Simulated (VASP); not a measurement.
Calculation: PBE GGA with D3 dispersion (Becke-Johnson damping), VASP's PBE PAW potentials (set 64) (plane waves; VASP 6.6.1).

VASP ran on this input.

POSCAR:
```
Ga
1
    2.2227965584    -3.8245452305     0.0000000000
    2.2227965584     3.8245452305    -0.0000000000
    0.0000000000     0.0000000000     4.5561081778
Ga
4
Direct
  0.1554533572   0.8445466428   0.9180552815
  0.3445466428   0.6554533572   0.4180552815
  0.6554533572   0.3445466428   0.5819447185
  0.8445466428   0.1554533572   0.0819447185
```

### KPOINTS
```
k-points along high-symmetry lines
8
Line-mode
Reciprocal
  0.000000   0.000000   0.000000 ! GAMMA
 -0.500000   0.500000   0.000000 ! Y

 -0.500000   0.500000   0.000000 ! Y
 -0.337048   0.662952   0.000000 ! C_0

  0.337048   0.337048   0.000000 ! SIGMA_0
  0.000000   0.000000   0.000000 ! GAMMA

  0.000000   0.000000   0.000000 ! GAMMA
  0.000000   0.000000   0.500000 ! Z

  0.000000   0.000000   0.500000 ! Z
  0.337048   0.337048   0.500000 ! A_0

 -0.337048   0.662952   0.500000 ! E_0
 -0.500000   0.500000   0.500000 ! T

 -0.500000   0.500000   0.500000 ! T
 -0.500000   0.500000   0.000000 ! Y

  0.000000   0.000000   0.000000 ! GAMMA
 -0.000000   0.500000   0.000000 ! S

 -0.000000   0.500000   0.000000 ! S
 -0.000000   0.500000   0.500000 ! R

 -0.000000   0.500000   0.500000 ! R
  0.000000   0.000000   0.500000 ! Z

  0.000000   0.000000   0.500000 ! Z
 -0.500000   0.500000   0.500000 ! T
```

**INCAR**
```
! general
SYSTEM   =  Ga
PREC     =  Accurate
ENCUT    =  520
LREAL    =  .FALSE.
LASPH    =  .TRUE.
ICHARG   =  11

! electronic loop
EDIFF    =  1E-7
NELM     =  100
ALGO     =  Normal
LMAXMIX  =  4

! smearing
ISMEAR   =  0
SIGMA    =  0.05

! functional
GGA      =  PE
IVDW     =  12

! output
LWAVE    =  .FALSE.
LCHARG   =  .FALSE.
LORBIT   =  11
```

POTCAR, in this order: Ga_d (PBE.64 set). Program: vasp_std. Read from the step before: CHGCAR.

The resulting files:

**OUTCAR**
```
 ion  position               nearest neighbor table
   1  0.155  0.845  0.918-   4 2.49   2 2.70   2 2.70   3 2.70   3 2.70   4 2.76   4 2.76
   2  0.345  0.655  0.418-   3 2.49   1 2.70   1 2.70   4 2.70   4 2.70   3 2.76   3 2.76
   3  0.655  0.345  0.582-   2 2.49   4 2.70   4 2.70   1 2.70   1 2.70   2 2.76   2 2.76
   4  0.845  0.155  0.082-   1 2.49   3 2.70   3 2.70   2 2.70   2 2.70   1 2.76   1 2.76
  LATTYP: Found a base centered orthorhombic cell.
 ALAT       =     4.4455931168
 B/A-ratio  =     1.7206006623
 C/A-ratio  =     1.0248594638
 Subroutine PRICEL returns:
 Original cell was already a primitive cell.
 Subroutine GETGRP returns: Found  8 space group operations
The static configuration has the point symmetry C_2h.
 The point group associated with its full space group is D_2h.
The dynamic configuration has the point symmetry C_2h.
 Subroutine INISYM returns: Found  8 space group operations
   k-points           NKPTS =     88   k-points in BZ     NKDIM =     88   number of bands    NBANDS=     31
   number of dos      NEDOS =    301   number of ions     NIONS =      4
   total plane-waves  NPLWV =  46656
   dimension x,y,z NGX =    36 NGY =   36 NGZ =   36
   dimension x,y,z NGXF=    72 NGYF=   72 NGZF=   72
   ions per type =               4
   PREC   = accura    normal or accurate (medium, high low for compatibility)
   ISTART =      0    job   : 0-new  1-cont  2-samecut
   ICHARG =     11    charge: 1-file 2-atom 10-const
   ISPIN  =      1    spin polarized calculation?
   LNONCOLLINEAR =      F non collinear calculations
   LSORBIT =      F    spin-orbit coupling
   INIWAV =      1    electr: 0-lowe 1-rand  2-diag
   ENCUT  =  520.0 eV  38.22 Ry    6.18 a.u.   8.22  8.22  8.47*2*pi/ulx,y,z
   NELM   =    100;   NELMIN=  2; NELMDL= -5     # of ELM steps
   EDIFF  = 0.1E-06   stopping-criterion for ELM
   LREAL  =      F    real-space projection
   NLSPLINE    = F    spline interpolate recip. space projectors
   LMAXMIX     =    4 max onsite mixed and CHGCAR
   VOSKOWN=      0    Vosko Wilk Nusair interpolation
   EDIFFG = 0.1E-05   stopping-criterion for IOM
   NSW    =      0    number of steps for IOM
   NBLOCK =      1;   KBLOCK =      1    inner block; outer block
   IBRION =     -1    ionic relax: 0-MD 1-quasi-New 2-CG
   NFREE  =      0    steps in history (QN), initial steepest desc. (CG)
   ISIF   =      2    stress and relaxation
   ISYM   =      2    0-nonsym 1-usesym 2-fastsym
   TEIN   =    0.0    initial temperature
   TEBEG  =    0.0;   TEEND  =   0.0 temperature during run
   SMASS  =  -3.00    Nose mass-parameter (am)
   PSTRESS=    0.0 pullay stress
   NELECT =      52.0000    total number of electrons
   EFERMI =   0.00;   METHOD = LEGACY
   ISMEAR =     0;   SIGMA  =   0.05  broadening in eV -4-tet -1-fermi 0-gaus
   IALGO  =     38    algorithm
   LDIAG  =      T    sub-space diagonalisation (order eigenvalues)
   IMIX   =      4    mixing-type and parameters
     AMIX     =   0.40;   BMIX     =  1.00
     AMIX_MAG =   1.60;   BMIX_MAG =  1.00
     AMIN     =   0.10
   GGA     = PE    functional components
   VOSKOWN =     0    Vosko Wilk Nusair interpolation
   LHFCALC =     F    Hartree Fock is set to
   LHFONE  =     F    Hartree Fock one center treatment
   AEXX    =    0.0000 exact exchange contribution
   IVDW    =    12    specifies the selected vdW correction
   LEPSILON=     F    determine dielectric tensor
   LRPA    =     F    only Hartree local field effects (RPA)
  energy-cutoff  :      520.00
  volume of cell :       77.46
      direct lattice vectors                 reciprocal lattice vectors
     2.222796558 -3.824545231  0.000000000     0.224941863 -0.130734498  0.000000000
     2.222796558  3.824545231  0.000000000     0.224941863  0.130734498  0.000000000
     0.000000000  0.000000000  4.556108178     0.000000000  0.000000000  0.219485570
 k-point     1 :   0.0000 0.0000 0.0000  plane waves:    2103
 k-point     2 :  -0.0714 0.0714 0.0000  plane waves:    2089
 k-point     3 :  -0.1429 0.1429 0.0000  plane waves:    2088
 k-point     4 :  -0.2143 0.2143 0.0000  plane waves:    2080
 k-point     5 :  -0.2857 0.2857 0.0000  plane waves:    2072
...
```

File OSZICAR:
```
       N       E                     dE             d eps       ncg     rms          rms(c)
DAV:   1     0.355716483318E+03    0.35572E+03   -0.26516E+04  5510   0.320E+03
DAV:   2     0.311819127624E+02   -0.32453E+03   -0.31946E+03  5589   0.568E+02
DAV:   3    -0.831711277902E+01   -0.39499E+02   -0.38919E+02  6100   0.152E+02
DAV:   4    -0.956805705882E+01   -0.12509E+01   -0.12184E+01  6267   0.300E+01
DAV:   5    -0.959496697358E+01   -0.26910E-01   -0.26892E-01  6628   0.443E+00
DAV:   6    -0.959631599367E+01   -0.13490E-02   -0.13490E-02  7930   0.908E-01
DAV:   7    -0.959632867937E+01   -0.12686E-04   -0.12686E-04  6781   0.897E-02
DAV:   8    -0.959632906783E+01   -0.38846E-06   -0.38871E-06  7852   0.156E-02
DAV:   9    -0.959632907213E+01   -0.43001E-08   -0.38943E-08  4274   0.166E-03
   1 F= -.10794012E+02 E0= -.10792172E+02  d E =-.367924E-02
```

File OUTCAR:
```
 val. band max:        5.1044152040   @ k =  -0.0714   0.0714   0.5000

 cond. band min:       5.1264153529   @ k =   0.2407   0.2407   0.0000



 k-point     1 :       0.0000    0.0000    0.0000
  band No.  band energies     occupation
      1     -10.0423      2.00000
      2     -10.0275      2.00000
      3      -9.9877      2.00000
      4      -9.9753      2.00000
      5      -9.9694      2.00000
      6      -9.9368      2.00000
      7      -9.8796      2.00000
      8      -9.8228      2.00000
      9      -9.7890      2.00000
     10      -9.7748      2.00000
     11      -9.7692      2.00000
     12      -9.7668      2.00000
     13      -9.7454      2.00000
     14      -9.7177      2.00000
     15      -9.6835      2.00000
     16      -9.6331      2.00000
     17      -9.5820      2.00000
     18      -9.5784      2.00000
     19      -9.5415      2.00000
     20      -9.4714      2.00000
     21      -5.9863      2.00000
     22       0.7984      2.00000
     23       1.2565      2.00000
     24       3.5008      2.00000
     25       3.6544      2.00000
     26       4.3462      2.00000
     27       6.0677      0.00000
     28       6.1458      0.00000
     29       6.3131      0.00000
     30      10.3283      0.00000
     31      10.4855      0.00000

 k-point     2 :      -0.0714    0.0714    0.0000
  band No.  band energies     occupation
      1     -10.0451      2.00000
      2     -10.0254      2.00000
      3      -9.9849      2.00000
      4      -9.9815      2.00000
      5      -9.9680      2.00000
      6      -9.9389      2.00000
      7      -9.8844      2.00000
      8      -9.8261      2.00000
      9      -9.8047      2.00000
     10      -9.7940      2.00000
     11      -9.7477      2.00000
     12      -9.7422      2.00000
     13      -9.7408      2.00000
     14      -9.7183      2.00000
     15      -9.6773      2.00000
     16      -9.6371      2.00000
     17      -9.5823      2.00000
     18      -9.5797      2.00000
...
```

The density is held fixed in this step, so its total energy and stress have no physical meaning.

The crystal is elemental Ga in the alpha structure. It was relaxed first. It is a metal: the "val. band max" and "cond. band min" in the log are only the sampled levels closest to the Fermi level on either side, and the small difference between them is no band gap.
